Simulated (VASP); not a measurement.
Method: PBE GGA, VASP's PBE PAW potentials (set 64) (plane waves; VASP).

A VASP calculation is set up with these files.

**INCAR**
```
ALGO = Normal
EDIFF = 1E-6
ENCUT = 400
GGA = PE
ISIF = 2
ISMEAR = 1
ISPIN = 2
LASPH = T
LCHARG = F
LMAXMIX = 4
LORBIT = 10
LREAL = F
LWAVE = F
MAGMOM = 3.6 3.6 0.0 0.0
NELM = 100
NUPDOWN = 5
PREC = Accurate
SIGMA = 0.1
SYSTEM = MnSb
```

File KPOINTS:
```
Automatic mesh
0
Gamma
8 8 5
0 0 0
```

**POSCAR**
```
MnSb
1
    2.0650000000    -3.5766850000     0.0000000000
    2.0650000000     3.5766850000     0.0000000000
    0.0000000000     0.0000000000     5.7900000000
Mn Sb
2 2
Direct
  0.0000000000   0.0000000000   0.5000000000
  0.0000000000   0.0000000000   0.0000000000
  0.3333330000   0.6666670000   0.2500000000
  0.6666670000   0.3333330000   0.7500000000
```

POTCAR, in this order: Mn_pv Sb (PBE.64 set). Program: vasp_std.

What will the output report for the number of irreducible k-points (NKPTS), number of bands (NBANDS), largest plane-wave count, number of space-group operations, FFT grid (NGX, NGY, NGZ)?

| Quantity | Value |
|---|---|
| number of irreducible k-points (NKPTS) | 30 |
| number of bands (NBANDS) | 26 |
| largest plane-wave count | 1585 |
| number of space-group operations | 24 |
| FFT grid (NGX, NGY, NGZ) | 28 × 28 × 40 |

The compound is MnSb in the NiAs type structure. The cell was not relaxed at this level. The run is one of a series of settings (NUPDOWN = 5 against the base run), some of them coarse on purpose.
